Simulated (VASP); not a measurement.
# Sr2MoO4 with PBEsol: from relaxation to properties, part 2 of 6

Wanted: the relaxed cell of Sr2MoO4 and its properties. The start is a computed cell from the Materials Project.

VASP 6.6.1; PBEsol, no spin polarisation; plane waves and PAW (Sr_sv, Mo_sv, O).

Still holding for the runs below: This run has no spin polarisation, although Mo can carry a moment.

So far. Step 2 (Relaxing cell and atoms (PBEsol)): It ends with a largest force of 0.007 eV/Å and a pressure of -0.03 GPa. The relaxed cell has a = 3.880, c = 12.839 Å (conventional setting).

## (3) Second relaxation

A relaxation keeps the plane waves of the cell it began with, so it is repeated from the new cell, on a basis made for it.

The input, INCAR:

```
SYSTEM = Sr2MoO4
PREC = Accurate
ENCUT = 520
EDIFF = 1E-06
NELM = 100
ISMEAR = 0
SIGMA = 0.05
LREAL = .FALSE.
ALGO = Normal
GGA = PS
NBANDS = 36
LASPH = .TRUE.
LORBIT = 11
LWAVE = .FALSE.
LCHARG = .FALSE.
KPAR = 4
IBRION = 2
NSW = 60
ISIF = 3
EDIFFG = -0.01
```

The input, POSCAR:

```
Sr2MoO4
1.0
    0.0000000000     -3.8797908571      0.0000000000
   -3.8797908571      0.0000000000      0.0000000000
    1.9398954285     -1.9398954285     -6.4195015169
Sr Mo O
2 1 4
Direct
    0.3510073136      0.6489926864      0.2979853728
    0.6489926864      0.3510073136      0.7020146272
    0.0000000000      0.0000000000      0.0000000000
    0.5000000000      0.0000000000      0.0000000000
    0.0000000000      0.5000000000      0.0000000000
    0.8367324828      0.1632675172      0.3265350344
    0.1632675172      0.8367324828      0.6734649656
```

The input, KPOINTS:

```
Automatic mesh
0
Gamma
6 6 6
0 0 0
```

The projector-augmented-wave data sets are Sr_sv, Mo_sv and O (PBE family, release 64).

Command:

```console
$ mpirun -np 4 vasp_std
```

Output:

```text
[banner, memory and clock lines left out]
running    4 mpi-ranks, on    1 nodes
 distrk:  each k-point on    1 cores,    4 groups
 distr:  one band on    1 cores,    1 groups

 POSCAR found type information on POSCAR SrMoO
 POSCAR found :  3 types and       7 ions
 [... a notice as in an earlier step ...]

 LDA part: xc-table for (Slater+PW92), standard interpolation
 POSCAR, INCAR and KPOINTS ok, starting setup
 FFT: planning ... GRIDC
 FFT: planning ... GRID_SOFT
 FFT: planning ... GRID
 WAVECAR not read
 entering main loop
       N       E                     dE             d eps       ncg     rms          rms(c)
DAV:   1     0.453020300422E+03    0.45302E+03   -0.32102E+04  2160   0.159E+03
DAV:   2    -0.329037829573E+02   -0.48592E+03   -0.47725E+03  2632   0.401E+02
DAV:   3    -0.619276353095E+02   -0.29024E+02   -0.28841E+02  3072   0.941E+01
DAV:   4    -0.625510033411E+02   -0.62337E+00   -0.61902E+00  3184   0.112E+01
DAV:   5    -0.625584263264E+02   -0.74230E-02   -0.74003E-02  2900   0.113E+00    0.491E+01
DAV:   6    -0.547088025276E+02    0.78496E+01   -0.54132E+01  2424   0.373E+01    0.246E+01
DAV:   7    -0.544448867067E+02    0.26392E+00   -0.65395E+00  2428   0.141E+01    0.161E+01
DAV:   8    -0.543666947151E+02    0.78192E-01   -0.85349E-01  2640   0.598E+00    0.310E+00
DAV:   9    -0.543509762237E+02    0.15718E-01   -0.13938E-01  2840   0.200E+00    0.417E-01
DAV:  10    -0.543516404199E+02   -0.66420E-03   -0.76250E-03  3056   0.493E-01    0.255E-01
DAV:  11    -0.543521867097E+02   -0.54629E-03   -0.12466E-03  2716   0.214E-01    0.143E-01
DAV:  12    -0.543522320886E+02   -0.45379E-04   -0.31317E-04  2800   0.107E-01    0.423E-02
DAV:  13    -0.543522351075E+02   -0.30189E-05   -0.21394E-05  3000   0.268E-02    0.225E-02
DAV:  14    -0.543522403699E+02   -0.52624E-05   -0.17570E-05  2852   0.224E-02    0.118E-02
DAV:  15    -0.543522403741E+02   -0.42428E-08   -0.40466E-06  2272   0.104E-02
   1 F= -.54352240E+02 E0= -.54350276E+02  d E =-.543522E+02
 curvature:   0.00 expect dE= 0.000E+00 dE for cont linesearch  0.000E+00
 trial: gam= 0.00000 g(F)=  0.618E-05 g(S)=  0.177E-05 ort = 0.000E+00 (trialstep = 0.100E+01)
 search vector abs. value=  0.795E-05
 reached required accuracy - stopping structural energy minimisation
```

Elapsed: 45 s, on 4 MPI ranks of AMD EPYC 7R13 (Zen 3), shared host; peak memory 0.99 GiB; 2.3 min of CPU time.

OUTCAR, selected parts (step 3):

```text
  LATTYP: Found a body centered tetragonal cell.
 ALAT       =     3.8797908571
 C/A-ratio  =     3.3091997756

The static configuration has the point symmetry D_4h.

 Found     30 irreducible k-points:

   ENCUT  =  520.0 eV  38.22 Ry    6.18 a.u.   7.21  7.21 12.98*2*pi/ulx,y,z

   NELECT =      58.0000    total number of electrons

 E-fermi :   6.0764

 k-point     1 :       0.0000    0.0000    0.0000
  band No.  band energies     occupation
    ...
     27       2.9767      2.00000
     28       2.9767      2.00000
     29       4.2103      2.00000
     30       5.3655      2.00000
     31       5.3655      2.00000
     32       7.6546      0.00000
     33       8.3022      0.00000
     34       8.4490      0.00000
     35       9.1391      0.00000
     36       9.2093      0.00000

 k-point     2 :       0.1667    0.0000   -0.0000
  band No.  band energies     occupation
    ...
     27       2.8069      2.00000
     28       2.9166      2.00000
     29       5.0492      2.00000
     30       5.4663      2.00000
     31       5.6991      2.00000
     32       8.3000      0.00000
     33       8.6765      0.00000
     34       9.0014      0.00000
     35       9.7170      0.00000
     36       9.7556      0.00000

  Total       -0.0096439     -0.0096439     -0.0084160      0.0000000      0.0000000     -0.0000000
  in kB       -0.1598986     -0.1598986     -0.1395407      0.0000000      0.0000000     -0.0000000
  external PRESSURE =      -0.1531127 kB  Pullay stress =       0.0000000 kB

  energy-cutoff  :      520.00
  volume of cell :       96.63
      direct lattice vectors                 reciprocal lattice vectors
     0.000000000 -3.879790857  0.000000000     0.000000000 -0.257745852  0.077887668
    -3.879790857  0.000000000  0.000000000    -0.257745852  0.000000000 -0.077887668
     1.939895429 -1.939895429 -6.419501517     0.000000000  0.000000000 -0.155775335

 POSITION                                       TOTAL-FORCE (eV/Angst)
 -----------------------------------------------------------------------------------
     -1.93990     -1.93990     -1.91292         0.000000     -0.000000      0.007359
     -0.00000     -3.87979     -4.50658        -0.000000      0.000000     -0.007359
      0.00000      0.00000      0.00000        -0.000000      0.000000      0.000000
      0.00000     -1.93990      0.00000        -0.000000      0.000000      0.000000
     -1.93990      0.00000      0.00000        -0.000000      0.000000      0.000000
     -0.00000     -3.87979     -2.09619        -0.000000      0.000000     -0.003141
     -1.93990     -1.93990     -4.32331         0.000000     -0.000000      0.003141
 -----------------------------------------------------------------------------------
    total drift:                               -0.000000     -0.000000     -0.000000

  FREE ENERGIE OF THE ION-ELECTRON SYSTEM (eV)
  ---------------------------------------------------
  free  energy   TOTEN  =       -54.3522403741 eV

  energy  without entropy=      -54.3483113140  energy(sigma->0) =      -54.35027584

 total charge
# of ion       s       p       d       tot
------------------------------------------
    1        2.003   5.764   0.242   8.009
    2        2.003   5.764   0.242   8.009
    3        2.331   6.302   3.862  12.495
    4        1.561   3.495   0.000   5.056
    5        1.561   3.495   0.000   5.056
    6        1.549   3.410   0.000   4.960
    7        1.549   3.410   0.000   4.960
--------------------------------------------------
tot         12.555  31.641   4.347  48.544

[... 4 parts as in an earlier step ...]

[... 7 further parts left out ...]
```

CONTCAR:

```
Sr2MoO4
   1.00000000000000
     0.0000000000000000   -3.8797908571000002    0.0000000000000000
    -3.8797908571000002    0.0000000000000000    0.0000000000000000
     1.9398954285000001   -1.9398954285000001   -6.4195015168999996
  Sr              Mo              O
     2     1     4
Direct
     0.3510073136000003    0.6489926863999997    0.2979853727999995
     0.6489926863999997    0.3510073136000003    0.7020146272000005
     0.0000000000000000    0.0000000000000000    0.0000000000000000
     0.5000000000000000    0.0000000000000000    0.0000000000000000
     0.0000000000000000    0.5000000000000000    0.0000000000000000
     0.8367324828000022    0.1632675171999978    0.3265350344000026
     0.1632675171999978    0.8367324828000022    0.6734649655999974
```

Little changed from the start: no atom moved by 0.005 Å and no cell edge by 0.1 %.

Numbers from this step:

```
free energy (TOTEN)             : -54.3522 eV
energy at zero smearing         : -54.3503 eV
Fermi energy                    : 6.076 eV
pressure                        : -0.01531 GPa
SCF cycles over all ionic steps : 15
```

It ends with a largest force of 0.007 eV/Å and a pressure of -0.02 GPa. The volume moved by under 0.01 %: the run met its threshold at the first step.

## (4) Density, ELF and potential (PBEsol)

A single point on the relaxed cell gives a clean self-consistent state, with density, ELF and potential written out.

Changes to INCAR since step 3:

```diff
@@ -14,7 +14,5 @@
 LWAVE = .FALSE.
-LCHARG = .FALSE.
-KPAR = 4
-IBRION = 2
-NSW = 60
-ISIF = 3
-EDIFFG = -0.01
+LCHARG = .TRUE.
+ISIF = 2
+LELF = .TRUE.
+LVHAR = .TRUE.
```

POSCAR is that of step 3.

KPOINTS is that of step 3.

Command:

```console
$ mpirun -np 4 vasp_std
```

Output:

```text
[banner, memory and clock lines left out]
running    4 mpi-ranks, on    1 nodes
 distrk:  each k-point on    4 cores,    1 groups
 distr:  one band on    1 cores,    4 groups

 POSCAR found type information on POSCAR SrMoO
 POSCAR found :  3 types and       7 ions
 [... a notice as in an earlier step ...]

 LDA part: xc-table for (Slater+PW92), standard interpolation
 POSCAR, INCAR and KPOINTS ok, starting setup
 FFT: planning ... GRIDC
 FFT: planning ... GRID_SOFT
 FFT: planning ... GRID
 WAVECAR not read
 entering main loop
       N       E                     dE             d eps       ncg     rms          rms(c)
DAV:   1     0.453020300421E+03    0.45302E+03   -0.32102E+04  2160   0.159E+03
DAV:   2    -0.329037829584E+02   -0.48592E+03   -0.47725E+03  2632   0.401E+02
DAV:   3    -0.619276353097E+02   -0.29024E+02   -0.28841E+02  3072   0.941E+01
DAV:   4    -0.625510033414E+02   -0.62337E+00   -0.61902E+00  3184   0.112E+01
[... 1 cycle as in an earlier step ...]
DAV:   6    -0.547088025275E+02    0.78496E+01   -0.54132E+01  2424   0.373E+01    0.246E+01
DAV:   7    -0.544448867063E+02    0.26392E+00   -0.65395E+00  2428   0.141E+01    0.161E+01
DAV:   8    -0.543666947152E+02    0.78192E-01   -0.85349E-01  2640   0.598E+00    0.310E+00
DAV:   9    -0.543509762235E+02    0.15718E-01   -0.13938E-01  2840   0.200E+00    0.417E-01
DAV:  10    -0.543516404203E+02   -0.66420E-03   -0.76250E-03  3056   0.493E-01    0.255E-01
[... 2 cycles as in an earlier step ...]
DAV:  13    -0.543522351076E+02   -0.30190E-05   -0.21394E-05  3000   0.268E-02    0.225E-02
DAV:  14    -0.543522403705E+02   -0.52629E-05   -0.17570E-05  2852   0.224E-02    0.118E-02
DAV:  15    -0.543522403742E+02   -0.37207E-08   -0.40467E-06  2272   0.104E-02
   1 F= -.54352240E+02 E0= -.54350276E+02  d E =-.392906E-02
```

Elapsed: 47 s, on 4 MPI ranks; peak memory 0.59 GiB.

Parts of OUTCAR (step 4):

```text
The static configuration has the point symmetry D_4h.

 Found     30 irreducible k-points:

   NELECT =      58.0000    total number of electrons

 E-fermi :   6.0764

  Total       -0.0096439     -0.0096439     -0.0084161      0.0000000      0.0000000     -0.0000000
  in kB       -0.1598988     -0.1598988     -0.1395409      0.0000000      0.0000000     -0.0000000
  external PRESSURE =      -0.1531128 kB  Pullay stress =       0.0000000 kB

 POSITION                                       TOTAL-FORCE (eV/Angst)
 -----------------------------------------------------------------------------------
     -1.93990     -1.93990     -1.91292         0.000000     -0.000000      0.007359
     -0.00000     -3.87979     -4.50658        -0.000000      0.000000     -0.007359
      0.00000      0.00000      0.00000         0.000000     -0.000000     -0.000000
      0.00000     -1.93990      0.00000         0.000000     -0.000000     -0.000000
     -1.93990      0.00000      0.00000         0.000000     -0.000000     -0.000000
     -0.00000     -3.87979     -2.09619        -0.000000      0.000000     -0.003141
     -1.93990     -1.93990     -4.32331         0.000000     -0.000000      0.003141
 -----------------------------------------------------------------------------------
    total drift:                               -0.000000     -0.000000     -0.000000

  FREE ENERGIE OF THE ION-ELECTRON SYSTEM (eV)
  ---------------------------------------------------
  free  energy   TOTEN  =       -54.3522403742 eV

  energy  without entropy=      -54.3483113141  energy(sigma->0) =      -54.35027584

[... 16 parts as in an earlier step ...]
```

Numbers from this step:

```yaml
scf_cycles: 15
```

Valence electrons inside each PAW sphere by angular momentum. Sphere charges, by row:

```csv
atom,s (e),p (e),d (e),tot (e)
Sr1,2.003,5.764,0.242,8.009
Sr2,2.003,5.764,0.242,8.009
Mo3,2.331,6.302,3.862,12.49
O4,1.561,3.495,0,5.056
O5,1.561,3.495,0,5.056
O6,1.549,3.41,0,4.96
O7,1.549,3.41,0,4.96
```

Electrostatic potential energy in the ac plane of the conventional cell at fractional y = 0.000, with atoms of Sr and Mo and O within 0.2 Å of it. With pseudopotentials it is smooth inside the atoms' cores, unlike the true potential.

Values in eV, 24 rows by 14 columns, each cell a mean:
```
-55 -53 -44 -22  -7 -20 -42 -45 -35 -12 -11 -32 -49 -54
-28 -23 -13  -4  -1   0  -1  -2   0   0  -1  -7 -17 -26
-18 -10  -2   1   2   2   1   1   1   2   2   0  -4 -14
-50 -45 -14   1   2   2   1   1   1   2   2  -2 -28 -51
-40 -28  -6   2   2   2   1   1   1   2   2   0 -15 -36
 -3  -1   0   1   1   1   1   1   1   1   1   1   0  -2
-11 -10  -8  -4  -1   0   1   1   1   0  -2  -6  -9 -11
-24 -21 -17 -11  -5  -2   0   1   0  -3  -8 -13 -19 -23
-29 -25 -19 -13  -7  -2   0   1   0  -3  -9 -15 -22 -27
-18 -16 -13  -8  -3   0   1   1   1  -1  -5 -10 -14 -18
 -7  -6  -4  -1   0  -2  -9 -11  -6  -1  -1  -2  -5  -6
  0   0   1   1  -3 -28 -51 -51 -45 -15   0   1   0   0
 -1  -1   0   0  -2 -19 -42 -45 -34  -9   0   0  -1  -1
-10  -9  -6  -3  -1   0  -1  -2  -1   0  -2  -5  -8 -10
-23 -20 -15 -10  -5  -1   1   1   0  -2  -7 -13 -17 -21
-30 -26 -19 -13  -7  -2   0   1  -1  -4  -9 -16 -22 -28
-20 -18 -14  -9  -4  -1   0   1   0  -2  -6 -11 -16 -19
 -7  -6  -4  -2   0   1   1   1   1   0  -1  -3  -5  -7
 -8  -3   1   2   2   2   1   1   1   2   2   2  -1  -6
-49 -41 -12   2   2   2   1   1   1   2   2  -1 -24 -48
-47 -36 -10   1   2   2   1   1   1   2   2  -1 -20 -44
-10  -6  -2   0   1   2   1   1   1   2   1   0  -3  -8
-42 -36 -23  -8  -2  -3  -9 -11  -6  -2  -4 -14 -29 -39
-55 -55 -49 -27 -10 -30 -51 -51 -46 -18 -14 -37 -53 -55
```
Columns run along a (3.9 Å; values clipped at the 3rd and 97th percentile), rows up along c (12.8 Å), edges of the conventional cell, whose origin can differ from the input's. Atoms in or near the plane, at fractional coordinates: Sr at (0.00, 0.35), Sr at (0.00, 0.65), Mo at (0.00, 0.00), O at (0.50, 0.50), O at (0.50, 0.00), O at (0.00, 0.84), O at (0.00, 0.16).

ELF in the ac plane of the conventional cell at fractional y = 0.000, with atoms of Sr and Mo and O within 0.2 Å of it. It is the smooth field of the valence electrons, not physical close to the nuclei.

Ten even steps from '_' (0.02) to '@' (0.82), each cell a mean:
```
##%%##--++@@@@%%@@%%--==####
====::..::++####**==..::--==
%%##**--..____..__..::++##%%
**%%@@%%==..______::**@@@@##
%%@@@@%%++..______--**@@@@@@
++====--..__________::--==++
**++==::____________..--++++
%%@@@@%%--________..++@@@@@@
**%%@@%%--________..**@@@@##
@@@@%%==....::::..__::**@@@@
==--....==##%%%%%%**::..::--
____..==%%@@##**%%@@##--____
______--%%@@@@%%@@@@**::____
##++--..::++####**==..::==**
@@@@@@**..____..____--%%@@@@
**%%@@@@==________..**@@@@##
@@@@@@**::__________==%%@@@@
----::..______________..::--
####**++::..______..--++####
##@@@@%%++..______--##@@@@%%
##@@@@##--..______..++%%@@%%
**++==::....::::......--++**
**++==::--##%%%%%%++::::==++
++####--**@@##**%%%%==++%%**
```
Columns run along a (3.9 Å), rows up along c (12.8 Å), edges of the conventional cell, whose origin can differ from the input's. Atoms in or near the plane, at fractional coordinates: Sr at (0.00, 0.35), Sr at (0.00, 0.65), Mo at (0.00, 0.00), O at (0.50, 0.50), O at (0.50, 0.00), O at (0.00, 0.84), O at (0.00, 0.16).

Valence density in the ac plane of the conventional cell at fractional y = 0.000, with atoms of Sr and Mo and O within 0.2 Å of it. It is the smooth field of the valence electrons, not physical close to the nuclei.

Values in e/Å³, 24 rows by 14 columns, each cell a mean:
```
6.0 4.8 2.5 0.9 0.9 2.0 4.0 4.8 3.2 1.4 0.7 1.4 3.5 5.5
1.3 1.0 0.6 0.3 0.3 0.4 0.5 0.6 0.5 0.3 0.3 0.4 0.8 1.2
1.8 1.3 0.6 0.3 0.1 0.1 0.1 0.1 0.1 0.1 0.2 0.4 0.8 1.5
6.6 4.4 1.7 0.5 0.2 0.1 0.0 0.0 0.1 0.1 0.3 0.8 2.6 5.6
4.3 2.8 1.2 0.4 0.1 0.1 0.0 0.0 0.0 0.1 0.2 0.6 1.7 3.6
0.6 0.4 0.3 0.1 0.1 0.0 0.0 0.0 0.0 0.0 0.1 0.2 0.3 0.5
0.8 0.7 0.4 0.2 0.1 0.0 0.0 0.0 0.0 0.0 0.1 0.2 0.5 0.8
2.8 2.4 1.6 0.6 0.2 0.1 0.0 0.0 0.0 0.1 0.3 1.0 1.9 2.6
3.2 2.9 2.0 0.9 0.2 0.1 0.0 0.0 0.1 0.1 0.4 1.3 2.4 3.1
1.9 1.6 0.9 0.4 0.2 0.1 0.1 0.1 0.1 0.1 0.2 0.6 1.2 1.8
0.3 0.2 0.2 0.2 0.3 0.6 1.1 1.3 0.9 0.5 0.2 0.2 0.2 0.3
0.0 0.1 0.1 0.2 0.8 2.5 5.4 6.5 4.3 1.6 0.5 0.2 0.1 0.0
0.1 0.1 0.1 0.2 0.6 1.9 4.0 4.8 3.1 1.2 0.4 0.1 0.1 0.1
0.6 0.5 0.3 0.2 0.2 0.3 0.5 0.6 0.5 0.3 0.2 0.2 0.4 0.6
2.5 2.1 1.4 0.5 0.2 0.1 0.1 0.1 0.1 0.1 0.3 0.9 1.7 2.4
3.3 3.0 2.1 0.9 0.2 0.1 0.0 0.0 0.1 0.1 0.4 1.4 2.5 3.2
2.2 1.8 1.1 0.4 0.1 0.1 0.0 0.0 0.0 0.1 0.2 0.7 1.4 2.0
0.5 0.4 0.2 0.1 0.1 0.0 0.0 0.0 0.0 0.0 0.1 0.2 0.3 0.4
1.1 0.8 0.4 0.2 0.1 0.0 0.0 0.0 0.0 0.1 0.1 0.3 0.6 1.0
6.1 4.0 1.5 0.5 0.2 0.1 0.0 0.0 0.0 0.1 0.2 0.8 2.4 5.1
5.2 3.4 1.4 0.4 0.2 0.1 0.0 0.0 0.1 0.1 0.2 0.7 2.1 4.4
1.1 0.8 0.4 0.2 0.1 0.1 0.1 0.1 0.1 0.1 0.2 0.3 0.6 0.9
2.5 1.9 1.0 0.4 0.4 0.7 1.1 1.3 0.9 0.5 0.4 0.6 1.3 2.2
7.0 5.8 3.1 1.1 1.1 2.7 5.5 6.5 4.4 1.9 0.9 1.7 4.3 6.5
```
Columns run along a (3.9 Å), rows up along c (12.8 Å), edges of the conventional cell, whose origin can differ from the input's. Atoms in or near the plane, at fractional coordinates: Sr at (0.00, 0.35), Sr at (0.00, 0.65), Mo at (0.00, 0.00), O at (0.50, 0.50), O at (0.50, 0.00), O at (0.00, 0.84), O at (0.00, 0.16).

In this run the pressure is -0.02 GPa, small enough to go on.

(Part 2 of 6 ends here.)

[Lines on the potential files, build, host, timing and source positions are cut from VASP's logs without a mark.]

[Logs are printed without paths, hosts, clocks, repeated set-up lines and the standing remarks that a program may print on its own settings, such as how far it seeks lower states.]

[Hosts, paths, dates, database ids (printed as entryN), source tags and the programs' standing remarks are cut or masked in the printed files.]

[A measured line is paired with the nearest computed mode of its activity, which favours agreement.]

[In band tables of VASP the shares of atoms and orbitals are scaled to a sum of 1 inside the atoms' spheres.]
